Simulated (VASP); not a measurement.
VASP runs on GaAs (zinc blende) share one base input (PBE GGA, plane waves, VASP's PBE PAW potentials (set 64)) and change the settings named in each case.

### INCAR
```
! general
SYSTEM  = GaAs
PREC    = Accurate
ENCUT   = 400
LREAL   = .False.
LASPH   = .True.   ! aspherical one-centre terms

! electronic loop
EDIFF   = 1E-6
NELM    = 100   ! most electronic steps
ALGO    = Normal   ! blocked Davidson
LMAXMIX = 4   ! l cut-off of mixed one-centre charges

! smearing
ISMEAR  = 0   ! Gaussian
SIGMA   = 0.05   ! width (eV)

! functional
GGA     = PE   ! PBE

! ions
ISIF    = 2   ! forces and stress, cell fixed

! output
LWAVE   = .False.
LCHARG  = .False.
```

KPOINTS:
```
Regular mesh
0
Gamma
 7 7 7
0 0 0
```

File POSCAR:
```
GaAs
3.9951530
  0.0000000000   0.7071068367   0.7071068367
  0.7071068367   0.0000000000   0.7071068367
  0.7071068367   0.7071068367   0.0000000000
Ga As
1 1
Cart
  0.0000000000   0.0000000000   0.0000000000
  0.3535534184   0.3535534184   0.3535534184
```

POTCAR, in this order: Ga_d As (PBE.64 set). Program: vasp_std.

```tsv
change	E (eV/atom)	P (GPa)	−TS (eV)
base run	-4.1190	3.39	0.0000
ISMEAR = -1, SIGMA = 0.2	[?]	[?]	[?]
ISMEAR = 1, SIGMA = 0.5	-4.1189	3.37	0.0066
ISMEAR = 2, SIGMA = 0.1	-4.1190	3.39	0.0000
ISMEAR = 2, SIGMA = 0.01	-4.1190	3.39	0.0000
ISMEAR = 2	-4.1190	3.39	0.0000
ISMEAR = 2, SIGMA = 0.2	-4.1190	3.39	-0.0001
ISMEAR = -5, SIGMA removed	-4.1190	3.39	0.0000
ISMEAR = -4, SIGMA removed	-4.1190	3.39	0.0000
```

Fill in the missing entries.

- ISMEAR = -1, SIGMA = 0.2, E (eV/atom): -4.1179
- ISMEAR = -1, SIGMA = 0.2, P (GPa): 3.49
- ISMEAR = -1, SIGMA = 0.2, −TS (eV): -0.0095

The compound is GaAs in the zinc blende structure. The cell was not relaxed at this level.
